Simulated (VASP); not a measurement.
All values below come from PBE GGA, VASP's PBE PAW potentials (set 64) (plane waves; VASP 6.6.1).

VASP input:

**INCAR**
```
ALGO = Normal
DIPOL = 0.5 0.5 0.5
EDIFF = 1E-6
ENCUT = 450
GGA = PE
IDIPOL = 3
ISMEAR = 1
LASPH = T
LCHARG = F
LDIPOL = T
LMAXMIX = 4
LORBIT = 11
LREAL = F
LVHAR = T
LWAVE = F
NELM = 100
NELMIN = 4
PREC = Normal
SIGMA = 0.1
SYSTEM = NbN(110) slab
```

### POSCAR
```
NbN(110) slab
3.1243650
  0.9999999251   0.0000000000   0.0000000000
  0.0000000000   1.4142133514   0.0000000000
  0.0000000000   0.0000000000   7.8321635237
Nb N
6 6
direct
  0.0000000000   0.0000000000   0.3490954359
  0.5000000000   0.5000000000   0.3952580011
  0.0000000000   0.0000000000   0.4727088134
  0.5000000000   0.5000000000   0.5272911866
  0.0000000000   0.0000000000   0.6047419989
  0.5000000000   0.5000000000   0.6509045641
  0.5000000000   0.0000000000   0.4056350254
  0.0000000000   0.5000000000   0.3372412887
  0.5000000000   0.0000000000   0.5356856663
  0.0000000000   0.5000000000   0.4643143337
  0.5000000000   0.0000000000   0.6627587113
  0.0000000000   0.5000000000   0.5943649746
```

File KPOINTS:
```
Automatic mesh
0
Gamma
9 6 1
0 0 0
```

POTCAR, in this order: Nb_sv N (PBE.64 set). Program: vasp_std. Read from the step before: WAVECAR.

What VASP printed:

OSZICAR:
```
       N       E                     dE             d eps       ncg     rms          rms(c)
DAV:   1    -0.119841281939E+03   -0.11984E+03   -0.33904E-03  4088   0.264E-01    0.103E-01
DAV:   2    -0.119842339929E+03   -0.10580E-02   -0.20057E-02  4016   0.668E-01    0.193E-01
DAV:   3    -0.119840553031E+03    0.17869E-02   -0.75579E-03  3992   0.448E-01    0.177E-02
DAV:   4    -0.119840568500E+03   -0.15468E-04   -0.23032E-04  3520   0.521E-02    0.528E-03
DAV:   5    -0.119840570114E+03   -0.16139E-05   -0.14603E-05  3152   0.144E-02    0.299E-03
DAV:   6    -0.119840570536E+03   -0.42243E-06   -0.17644E-06  2200   0.564E-03
   1 F= -.11984057E+03 E0= -.11983990E+03  d E =-.202133E-02
```

### OUTCAR
```
------------------------ aborting loop because EDIFF is reached ----------------------------------------
  FORCE on cell =-STRESS in cart. coord.  units (eV):
  Direction    XX          YY          ZZ          XY          YZ          ZX
  --------------------------------------------------------------------------------------
  Total        4.8366017    -17.7172384     -1.0091963      0.0000000      0.0000000      0.0000000
  in kB       22.9387086    -84.0281247     -4.7863483      0.0000000      0.0000000      0.0000000
  external PRESSURE =     -21.9585882 kB  Pullay stress =       0.0000000 kB
  volume of cell :      337.82
      direct lattice vectors                 reciprocal lattice vectors
     3.124364766  0.000000000  0.000000000     0.320065061  0.000000000  0.000000000
     0.000000000  4.418518697  0.000000000     0.000000000  0.226320192  0.000000000
     0.000000000  0.000000000 24.470537588     0.000000000  0.000000000  0.040865469
 POSITION                                       TOTAL-FORCE (eV/Angst)
 -----------------------------------------------------------------------------------
      0.00000      0.00000      8.54255         0.000000      0.000000      0.003567
      1.56218      2.20926      9.67218         0.000000      0.000000     -0.001296
      0.00000      0.00000     11.56744         0.000000      0.000000      0.004254
      1.56218      2.20926     12.90310         0.000000      0.000000     -0.004254
      0.00000      0.00000     14.79836         0.000000      0.000000      0.001296
      1.56218      2.20926     15.92798         0.000000      0.000000     -0.003567
      1.56218      0.00000      9.92611         0.000000      0.000000      0.007030
      0.00000      2.20926      8.25248         0.000000      0.000000      0.002849
      1.56218      0.00000     13.10852         0.000000      0.000000      0.005469
      0.00000      2.20926     11.36202         0.000000      0.000000     -0.005469
      1.56218      0.00000     16.21806         0.000000      0.000000     -0.002849
      0.00000      2.20926     14.54443         0.000000      0.000000     -0.007030
 -----------------------------------------------------------------------------------
    total drift:                                0.000000      0.000000      0.000000
  FREE ENERGIE OF THE ION-ELECTRON SYSTEM (eV)
  ---------------------------------------------------
  free  energy   TOTEN  =      -119.8405705361 eV

  energy  without entropy=     -119.8385492106  energy(sigma->0) =     -119.83989676

 total charge

# of ion       s       p       d       tot
------------------------------------------
    1        2.150   6.023   2.543  10.717
    2        2.160   6.059   2.423  10.642
    3        2.145   6.046   2.435  10.626
    4        2.145   6.046   2.435  10.626
    5        2.160   6.059   2.423  10.642
    6        2.150   6.023   2.543  10.717
    7        1.253   2.475   0.000   3.727
    8        1.268   2.373   0.000   3.641
    9        1.246   2.466   0.000   3.712
   10        1.246   2.466   0.000   3.712
   11        1.268   2.373   0.000   3.641
   12        1.253   2.475   0.000   3.727
--------------------------------------------------
tot         20.443  50.883  14.802  86.128
```
(Selected blocks of OUTCAR.)

At this cut-off the stress carries a Pulay error, which pulls relaxed volumes low.

The cell is a thin slab with vacuum, built from NbN (rock salt, the cubic δ form, which competes with hexagonal ones): (110) face.
